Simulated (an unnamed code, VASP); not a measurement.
# Cross-check of MoS2 (armchair MoS2 ribbon N=5 bare edges) between VASP and the unnamed code, part 2 of 2

One calculation is typed for both programs; each brings its own data sets. How far apart do they land? Of the first pair: The structure shown is the start of the unnamed-code relaxation below; VASP solves that cell, so the two are compared at the walk's first step.

VASP 6.6.1 and the unnamed code.

So far: The structure; the unnamed code: relaxation, PBE.

## (3) VASP: single point, PBE, start cell, pair 1

Level of this step: PBE, zero-moment start; plane waves and PAW (Mo_sv, S) (VASP).

The same cell, functional, mesh and smearing now go to VASP, with its own data sets.

Lines of VASP's logs that name or quote its potential files are left out.

INCAR

```
SYSTEM = MoS2
PREC = Accurate
ENCUT = 400
EDIFF = 1E-06
NELM = 200
ISMEAR = -1
SIGMA = 0.05
LREAL = .FALSE.
ALGO = Normal
GGA = PE
NBANDS = 88
ISPIN = 2
MAGMOM = 0 -0 0 -0 -0 -0 -0 0 0 -0 -0 -0 -0 -0 -0
LASPH = .TRUE.
LMAXMIX = 4
LORBIT = 11
LWAVE = .FALSE.
LCHARG = .FALSE.
ISIF = 2
GGA_COMPAT = .FALSE.
KPAR = 4
```

POSCAR

```
MoS2
1.0
   13.3600000000      0.0000000000      0.0000000000
    0.0000000000     10.1200000000      0.0000000000
    0.0000000000      0.0000000000      5.5079220000
Mo S
5 10
Direct
    0.2619760479      0.5000000000      0.0000000000
    0.5000000000      0.5000000000      0.0000000000
    0.7380239521      0.5000000000      0.0000000000
    0.3809880240      0.5000000000      0.5000000000
    0.6190119760      0.5000000000      0.5000000000
    0.2619760479      0.6541501976      0.3333333333
    0.2619760479      0.3458498024      0.3333333333
    0.5000000000      0.6541501976      0.3333333333
    0.5000000000      0.3458498024      0.3333333333
    0.7380239521      0.6541501976      0.3333333333
    0.7380239521      0.3458498024      0.3333333333
    0.3809880240      0.6541501976      0.8333333333
    0.3809880240      0.3458498024      0.8333333333
    0.6190119760      0.6541501976      0.8333333333
    0.6190119760      0.3458498024      0.8333333333
```

KPOINTS

```
Automatic mesh
0
Gamma
1 1 15
0 0 0
```

The projector-augmented-wave data sets are Mo_sv and S (PBE family, release 64).

The run is started by

```console
$ mpirun -np 4 vasp_std
```

Numbers of over 12 decimals in the logs are rounded to 6 here.

What it wrote:

```text
[banner, memory and clock lines left out]
running    4 mpi-ranks, on    1 nodes
 distrk:  each k-point on    1 cores,    4 groups
 distr:  one band on    1 cores,    1 groups

 POSCAR found type information on POSCAR MoS
 POSCAR found :  2 types and      15 ions
 LDA part: xc-table for (Slater+PW92), standard interpolation
 POSCAR, INCAR and KPOINTS ok, starting setup
 FFT: planning ... GRIDC
 FFT: planning ... GRID_SOFT
 FFT: planning ... GRID
 WAVECAR not read
 entering main loop
       N       E                     dE             d eps       ncg     rms          rms(c)
DAV:   1     0.859214377077E+03    0.85921E+03   -0.59313E+04  3584   0.995E+02
DAV:   2    -0.304856062819E+02   -0.88970E+03   -0.85550E+03  3664   0.255E+02
DAV:   3    -0.109611084299E+03   -0.79125E+02   -0.77504E+02  3320   0.683E+01
DAV:   4    -0.112130939027E+03   -0.25199E+01   -0.24873E+01  3552   0.122E+01
DAV:   5    -0.112197231135E+03   -0.66292E-01   -0.66054E-01  3384   0.207E+00    0.479E+01
DAV:   6    -0.109295353011E+03    0.29019E+01   -0.50818E+01  2920   0.265E+01    0.314E+01
DAV:   7    -0.109886970780E+03   -0.59162E+00   -0.78176E+01  2864   0.327E+01    0.215E+01
DAV:   8    -0.102752060610E+03    0.71349E+01   -0.16233E+01  2904   0.150E+01    0.116E+01
DAV:   9    -0.100894343061E+03    0.18577E+01   -0.27791E+00  2824   0.763E+00    0.615E+00
DAV:  10    -0.100666271228E+03    0.22807E+00   -0.66103E-01  3184   0.249E+00    0.389E+00
DAV:  11    -0.100629624524E+03    0.36647E-01   -0.79434E-02  3312   0.991E-01    0.216E+00
DAV:  12    -0.100612503088E+03    0.17121E-01   -0.10760E-01  3136   0.112E+00    0.655E-01
DAV:  13    -0.100611658192E+03    0.84490E-03   -0.21927E-02  3040   0.769E-01    0.435E-01
DAV:  14    -0.100610100791E+03    0.15574E-02   -0.48694E-03  2888   0.422E-01    0.164E-01
[...]
DAV:  18    -0.100613102475E+03   -0.30694E-03   -0.93167E-05  3360   0.320E-02    0.215E-02
DAV:  19    -0.100613283376E+03   -0.18090E-03   -0.26206E-05  3072   0.157E-02    0.121E-02
DAV:  20    -0.100613343430E+03   -0.60054E-04   -0.84834E-06  3064   0.906E-03    0.105E-02
DAV:  21    -0.100613380913E+03   -0.37483E-04   -0.48496E-06  2688   0.891E-03    0.512E-03
DAV:  22    -0.100613434829E+03   -0.53916E-04   -0.57456E-06  2544   0.509E-03    0.470E-03
DAV:  23    -0.100613440888E+03   -0.60587E-05   -0.12167E-06  2512   0.302E-03    0.174E-03
DAV:  24    -0.100613442410E+03   -0.15225E-05   -0.33569E-07  2064   0.136E-03    0.171E-03
DAV:  25    -0.100613442620E+03   -0.20963E-06   -0.13140E-07  2064   0.905E-04
   1 F= -.10061344E+03 E0= -.10060330E+03  d E =-.202897E-01  mag=    -0.0000
```

From OUTCAR (step 3):

```text
ion  position               nearest neighbor table
   1  0.262  0.500  0.000-  12 2.41  13 2.41   6 2.41   7 2.41   2 3.18   4 3.18   4 3.18
   2  0.500  0.500  0.000-  12 2.41  13 2.41  14 2.41  15 2.41   8 2.41   9 2.41   1 3.18   3 3.18
                             4 3.18   5 3.18   4 3.18   5 3.18
   3  0.738  0.500  0.000-  14 2.41  15 2.41  10 2.41  11 2.41   2 3.18   5 3.18   5 3.18
   4  0.381  0.500  0.500-   8 2.41   9 2.41   6 2.41   7 2.41  12 2.41  13 2.41   5 3.18   2 3.18
                             2 3.18   1 3.18   1 3.18
   5  0.619  0.500  0.500-   8 2.41   9 2.41  10 2.41  11 2.41  14 2.41  15 2.41   4 3.18   2 3.18
                             2 3.18   3 3.18   3 3.18
   6  0.262  0.654  0.333-   4 2.41   1 2.41
   7  0.262  0.346  0.333-   4 2.41   1 2.41
   8  0.500  0.654  0.333-   4 2.41   5 2.41   2 2.41
   9  0.500  0.346  0.333-   4 2.41   5 2.41   2 2.41
  10  0.738  0.654  0.333-   5 2.41   3 2.41
  11  0.738  0.346  0.333-   5 2.41   3 2.41
  12  0.381  0.654  0.833-   2 2.41   1 2.41   4 2.41
  13  0.381  0.346  0.833-   2 2.41   1 2.41   4 2.41
  14  0.619  0.654  0.833-   2 2.41   3 2.41   5 2.41
  15  0.619  0.346  0.833-   2 2.41   3 2.41   5 2.41

  LATTYP: Found a simple orthorhombic cell.
 ALAT       =     5.5079220000
 B/A-ratio  =     1.8373535428
 C/A-ratio  =     2.4255971671

 Subroutine GETGRP returns: Found  4 space group operations
 (whereof  4 operations were pure point group operations)

The static configuration has the point symmetry C_2v.

 Found      8 irreducible k-points:

   k-points           NKPTS =      8   k-points in BZ     NKDIM =      8   number of bands    NBANDS=     88

   dimension x,y,z NGX =    90 NGY =   70 NGZ =   36
   dimension x,y,z NGXF=   180 NGYF=  140 NGZF=   72

   ENCUT  =  400.0 eV  29.40 Ry    5.42 a.u.  21.79 16.50  8.98*2*pi/ulx,y,z

   NELECT =     130.0000    total number of electrons

 k-points in reciprocal lattice and weights: Automatic mesh
   0.00000000  0.00000000  0.00000000       0.067
   0.00000000  0.00000000  0.06666667       0.133
   0.00000000  0.00000000  0.13333333       0.133
   0.00000000  0.00000000  0.20000000       0.133
   0.00000000  0.00000000  0.26666667       0.133
   0.00000000  0.00000000  0.33333333       0.133
   0.00000000  0.00000000  0.40000000       0.133
   0.00000000  0.00000000  0.46666667       0.133

 average (electrostatic) potential at core
       1 -82.8945       2 -82.8663       3 -82.8945       4 -82.6032       5 -82.6032
       6 -91.6748       7 -91.6748       8 -92.3055       9 -92.3055      10 -91.6748
      11 -91.6748      12 -92.5215      13 -92.5215      14 -92.5215      15 -92.5215

 E-fermi :  -0.4955

 spin component 1
 k-point     1 :       0.0000    0.0000    0.0000
  band No.  band energies     occupation
    ...
     61      -1.4229      1.00000
     62      -1.1643      1.00000
     63      -0.9048      0.99972
     64      -0.7181      0.98848
     65      -0.6084      0.90528
     66      -0.3198      0.02893
     67      -0.3033      0.02096
     68      -0.1357      0.00075
     69      -0.0941      0.00033
     70       0.3477      0.00000
    ...

 k-point     2 :       0.0000    0.0000    0.0667
  band No.  band energies     occupation
    ...
     61      -1.4264      1.00000
     62      -1.1635      1.00000
     63      -0.8997      0.99969
     64      -0.7380      0.99223
     65      -0.6344      0.94149
     66      -0.3093      0.02356
     67      -0.2956      0.01800
     68      -0.1520      0.00104
     69      -0.0976      0.00035
     70       0.3780      0.00000
    ...

 k-point     3 :       0.0000    0.0000    0.1333
  band No.  band energies     occupation
    ...
     61      -1.4390      1.00000
     62      -1.1662      1.00000
     63      -0.8816      0.99956
     64      -0.8023      0.99784
     65      -0.6975      0.98271
     66      -0.2960      0.01817
     67      -0.2372      0.00568
     68      -0.1930      0.00235
     69      -0.1034      0.00039
     70       0.3805      0.00000
    ...

 k-point     4 :       0.0000    0.0000    0.2000
  band No.  band energies     occupation
    ...
     61      -1.4580      1.00000
     62      -1.1828      1.00000
     63      -0.8911      0.99963
     64      -0.8496      0.99916
     65      -0.7764      0.99638
     66      -0.2435      0.00643
     67      -0.2405      0.00605
     68      -0.1650      0.00134
     69      -0.1020      0.00038
     70       0.3795      0.00000
    ...

 k-point     5 :       0.0000    0.0000    0.2667
  band No.  band energies     occupation
    ...
     61      -1.4776      1.00000
     62      -1.2163      1.00000
     63      -0.9661      0.99992
     64      -0.8570      0.99928
     65      -0.8141      0.99829
     66      -0.2743      0.01185
     67      -0.1676      0.00142
     68      -0.0922      0.00031
     69      -0.0888      0.00029
     70       0.3714      0.00000
    ...

 k-point     6 :       0.0000    0.0000    0.3333
  band No.  band energies     occupation
    ...
     61      -1.4985      1.00000
     62      -1.2579      1.00000
     63      -1.0093      0.99997
     64      -0.9271      0.99982
     65      -0.7908      0.99728
     66      -0.2819      0.01376
     67      -0.0844      0.00027
     68      -0.0700      0.00020
     69      -0.0282      0.00009
     70       0.3536      0.00000
    ...

  Total       -3.0760213     -6.0847299    -12.3364053      0.0000000      0.0000000      0.0000000
  in kB       -6.6179758    -13.0911300    -26.5414387      0.0000000      0.0000000      0.0000000
  external PRESSURE =     -15.4168482 kB  Pullay stress =       0.0000000 kB

  energy-cutoff  :      400.00
  volume of cell :      744.69
      direct lattice vectors                 reciprocal lattice vectors
    13.360000000  0.000000000  0.000000000     0.074850299  0.000000000  0.000000000
     0.000000000 10.120000000  0.000000000     0.000000000  0.098814229  0.000000000
     0.000000000  0.000000000  5.507922000     0.000000000  0.000000000  0.181556674

 POSITION                                       TOTAL-FORCE (eV/Angst)
 -----------------------------------------------------------------------------------
      3.50000      5.06000      0.00000         1.946070      0.000000      1.601874
      6.68000      5.06000      0.00000         0.000000      0.000000     -0.282737
      9.86000      5.06000      0.00000        -1.946070      0.000000      1.601874
      5.09000      5.06000      2.75396        -0.472958      0.000000      0.300032
      8.27000      5.06000      2.75396         0.472958      0.000000      0.300032
      3.50000      6.62000      1.83597        -0.420080     -0.665028     -0.854700
      3.50000      3.50000      1.83597        -0.420080      0.665028     -0.854700
      6.68000      6.62000      1.83597         0.000000      0.007084      0.001003
      6.68000      3.50000      1.83597         0.000000     -0.007084      0.001003
      9.86000      6.62000      1.83597         0.420080     -0.665028     -0.854700
      9.86000      3.50000      1.83597         0.420080      0.665028     -0.854700
      5.09000      6.62000      4.58993        -0.461510     -0.249974     -0.026070
      5.09000      3.50000      4.58993        -0.461510      0.249974     -0.026070
      8.27000      6.62000      4.58993         0.461510     -0.249974     -0.026070
      8.27000      3.50000      4.58993         0.461510      0.249974     -0.026070
 -----------------------------------------------------------------------------------
    total drift:                               -0.000000     -0.000000     -0.000242

  FREE ENERGIE OF THE ION-ELECTRON SYSTEM (eV)
  ---------------------------------------------------
  free  energy   TOTEN  =      -100.6134426200 eV

  energy  without entropy=     -100.5931529042  energy(sigma->0) =     -100.60329776

 total charge
# of ion       s       p       d       tot
------------------------------------------
    1        2.251   6.109   3.904  12.264
    2        2.286   6.215   3.925  12.426
    3        2.251   6.109   3.904  12.264
    4        2.293   6.215   3.907  12.415
    5        2.293   6.215   3.907  12.415
    6        1.359   2.308   0.000   3.666
    7        1.359   2.308   0.000   3.666
    8        1.367   2.333   0.000   3.700
    9        1.367   2.333   0.000   3.700
   10        1.359   2.308   0.000   3.666
   11        1.359   2.308   0.000   3.666
   12        1.364   2.322   0.000   3.686
   13        1.364   2.322   0.000   3.686
   14        1.364   2.322   0.000   3.686
   15        1.364   2.322   0.000   3.686
--------------------------------------------------
tot         25.001  54.044  19.548  98.593

 magnetization (x)
# of ion       s       p       d       tot
------------------------------------------
    1       -0.000  -0.000   0.000  -0.000
    2       -0.000  -0.000   0.000   0.000
    3       -0.000  -0.000   0.000  -0.000
    4       -0.000   0.000   0.000   0.000
    5       -0.000   0.000   0.000   0.000
    6       -0.000  -0.000   0.000  -0.000
    7       -0.000  -0.000   0.000  -0.000
    8       -0.000  -0.000   0.000  -0.000
    9       -0.000  -0.000   0.000  -0.000
   10       -0.000  -0.000   0.000  -0.000
   11       -0.000  -0.000   0.000  -0.000
   12        0.000  -0.000   0.000   0.000
   13        0.000  -0.000   0.000   0.000
   14        0.000  -0.000   0.000   0.000
   15        0.000  -0.000   0.000   0.000
--------------------------------------------------
tot         -0.000  -0.000   0.000   0.000

[... 1 further part left out ...]
```

This run allows spin, but its moments start at zero, where symmetry between the spins tends to hold them, although Mo can carry a moment.

## (4) Comparison

Known differences besides the potentials themselves: the cutoff is 420 eV in the unnamed code and 400 eV in VASP. Total energies have different zeros and are not compared.

Forces on 10 of the 15 atoms, those with the largest forces and the largest differences (eV/Å; atoms numbered as in POSCAR):

```csv
atom,"unnamed code x, y, z","VASP x, y, z"
Mo1,"1.951, 0.000, 1.603","1.946, 0.000, 1.602"
Mo3,"-1.951, 0.000, 1.603","-1.946, 0.000, 1.602"
Mo5,"0.471, 0.000, 0.297","0.473, 0.000, 0.300"
S6,"-0.424, -0.659, -0.853","-0.420, -0.665, -0.855"
S7,"-0.424, 0.659, -0.853","-0.420, 0.665, -0.855"
S10,"0.424, -0.659, -0.853","0.420, -0.665, -0.855"
S11,"0.424, 0.659, -0.853","0.420, 0.665, -0.855"
S13,"-0.465, 0.243, -0.028","-0.462, 0.250, -0.026"
S14,"0.465, -0.243, -0.028","0.462, -0.250, -0.026"
S15,"0.465, 0.243, -0.028","0.462, 0.250, -0.026"
```

The forces differ by 3.8 meV/Å r.m.s., which is 0.6 % of the r.m.s. force of 0.665 eV/Å (both taken over all components). Moments aren't recorded for both runs of this pair, so they may hold unlike magnetic states.

## (5) the unnamed code: relaxation, PBE

This run makes the geometry at which the two programs are then compared. The cell compared in this pair holds 736.00 Å³, against 744.69 Å³ for the pair before.

The structure compared here is the end of the unnamed-code relaxation.

This is the run of step 2 again, met here at its other cell.

## (6) VASP: single point, PBE, cell relaxed in part, pair 2

The same cell, functional, mesh and smearing now go to VASP, with its own data sets.

INCAR: that of step 3 with these lines changed.

```diff
@@ -2,3 +2,3 @@
 PREC = Accurate
-ENCUT = 400
+ENCUT = 500
 EDIFF = 1E-06
```

POSCAR

```
MoS2
1.0
   13.3600000000      0.0000000000      0.0000000000
    0.0000000000     10.1200000000      0.0000000000
    0.0000000000      0.0000000000      5.4436528396
Mo S
5 10
Direct
    0.2752675384      0.5000000000      0.0218907446
    0.5000000000      0.5000000000      0.9883622118
    0.7247324616      0.5000000000      0.0218907446
    0.3741029743      0.5000000000      0.5083706818
    0.6258970257      0.5000000000      0.5083706818
    0.2551511627      0.6539489830      0.3256215793
    0.2551511627      0.3460510170      0.3256215793
    0.5000000000      0.6482604302      0.3351553179
    0.5000000000      0.3517395698      0.3351553179
    0.7448488373      0.6539489830      0.3256215793
    0.7448488373      0.3460510170      0.3256215793
    0.3813365949      0.6586012341      0.8279128281
    0.3813365949      0.3413987659      0.8279128281
    0.6186634051      0.6586012341      0.8279128281
    0.6186634051      0.3413987659      0.8279128281
```

KPOINTS is that of step 3.

The run is started by

```console
$ mpirun -np 4 vasp_std
```

What it wrote:

```text
[... set-up lines as in an earlier step ...]
 entering main loop
       N       E                     dE             d eps       ncg     rms          rms(c)
DAV:   1     0.986982597667E+03    0.98698E+03   -0.64686E+04  3552   0.118E+03
DAV:   2    -0.209443297434E+02   -0.10079E+04   -0.97179E+03  3672   0.278E+02
DAV:   3    -0.109014561624E+03   -0.88070E+02   -0.86238E+02  3448   0.738E+01
DAV:   4    -0.111678507261E+03   -0.26639E+01   -0.26370E+01  3488   0.130E+01
[...]
DAV:  22    -0.101404711131E+03   -0.17958E-04   -0.18303E-06  2600   0.291E-03    0.257E-03
DAV:  23    -0.101404714869E+03   -0.37380E-05   -0.83761E-07  2424   0.214E-03    0.132E-03
DAV:  24    -0.101404715166E+03   -0.29724E-06   -0.15677E-07  2128   0.918E-04
   1 F= -.10140472E+03 E0= -.10140145E+03  d E =-.653116E-02  mag=    -0.0000
```

OUTCAR, selected parts (step 6):

```text
  Total       -0.1207378     -0.0930724     -0.2036443      0.0000000      0.0000000      0.0000000
  in kB       -0.2628310     -0.2026067     -0.4433078      0.0000000      0.0000000      0.0000000
  external PRESSURE =      -0.3029152 kB  Pullay stress =       0.0000000 kB

 POSITION                                       TOTAL-FORCE (eV/Angst)
 -----------------------------------------------------------------------------------
      3.67757      5.06000      0.11917        -0.019504     -0.000000      0.012690
      6.68000      5.06000      5.38030        -0.000000     -0.000000     -0.002387
      9.68243      5.06000      0.11917         0.019504     -0.000000      0.012690
      4.99802      5.06000      2.76739         0.004180     -0.000000      0.002760
      8.36198      5.06000      2.76739        -0.004180     -0.000000      0.002760
      3.40882      6.61796      1.77257         0.006534     -0.013077     -0.009339
      3.40882      3.50204      1.77257         0.006534      0.013077     -0.009339
      6.68000      6.56040      1.82447        -0.000000     -0.006994     -0.003599
      6.68000      3.55960      1.82447        -0.000000      0.006994     -0.003599
      9.95118      6.61796      1.77257        -0.006534     -0.013077     -0.009339
      9.95118      3.50204      1.77257        -0.006534      0.013077     -0.009339
      5.09466      6.66504      4.50687         0.009158     -0.010782      0.004011
      5.09466      3.45496      4.50687         0.009158      0.010782      0.004011
      8.26534      6.66504      4.50687        -0.009158     -0.010782      0.004011
      8.26534      3.45496      4.50687        -0.009158      0.010782      0.004011
 -----------------------------------------------------------------------------------
    total drift:                               -0.000000      0.000000      0.000065

  FREE ENERGIE OF THE ION-ELECTRON SYSTEM (eV)
  ---------------------------------------------------
  free  energy   TOTEN  =      -101.4047151658 eV

  energy  without entropy=     -101.3981840024  energy(sigma->0) =     -101.40144958

 magnetization (x)
# of ion       s       p       d       tot
------------------------------------------
    1        0.000   0.000  -0.000  -0.000
    2       -0.000  -0.000   0.000   0.000
    3        0.000   0.000  -0.000  -0.000
    4       -0.000  -0.000   0.000   0.000
    5       -0.000  -0.000   0.000   0.000
    6       -0.000  -0.000   0.000  -0.000
    7       -0.000  -0.000   0.000  -0.000
    8        0.000   0.000   0.000   0.000
    9        0.000   0.000   0.000   0.000
   10       -0.000  -0.000   0.000  -0.000
   11       -0.000  -0.000   0.000  -0.000
   12       -0.000  -0.000   0.000  -0.000
   13       -0.000  -0.000   0.000  -0.000
   14       -0.000  -0.000   0.000  -0.000
   15       -0.000  -0.000   0.000  -0.000
--------------------------------------------------
tot         -0.000  -0.000   0.000  -0.000

[... 1 part as in an earlier step ...]

[... 2 further parts left out ...]
[key lines of the parts left out:]
E-fermi :  -0.6469
```

## (7) Differences

What differs besides the data sets and the points named for the pairs above, as far as they apply: the cutoff is 420 eV in the unnamed code and 500 eV in VASP; the unnamed code's pressure holds a Pulay correction, VASP's none. Total energies have different zeros and are not compared.

Both answers:

```csv
quantity,unnamed code,VASP,difference
pressure (GPa),0.02,-0.03,+0.05
```

The largest component of a force difference here is 11 meV/Å.

## (8) Outcome

```json
{
 "r.m.s. force difference (single point, PBE, start cell, pair 1)": "0.57 % of the r.m.s. force",
 "difference in pressure (single point, PBE, cell relaxed in part, pair 2)": "0.047 GPa",
 "r.m.s. force difference (single point, PBE, cell relaxed in part, pair 2)": "6.2 meV/Å"
}
```

What this shows: The r.m.s. force difference is 6.2 meV/Å (single point, PBE, cell relaxed in part, pair 2), within the 12 meV/Å picked in this series as the mark of a large difference. How closely two codes agree says nothing of how well the functional describes the real material.

[Lines on the potential files, build, host, timing and source positions are cut from VASP's logs without a mark.]

[Logs are printed without paths, hosts, clocks, repeated set-up lines and the standing remarks that a program may print on its own settings, such as how far it seeks lower states.]

[Hosts, paths, dates, database ids (printed as entryN), source tags and the programs' standing remarks are cut or masked in the printed files.]

[VASP runs that did not converge can be left out without a line of their own.]
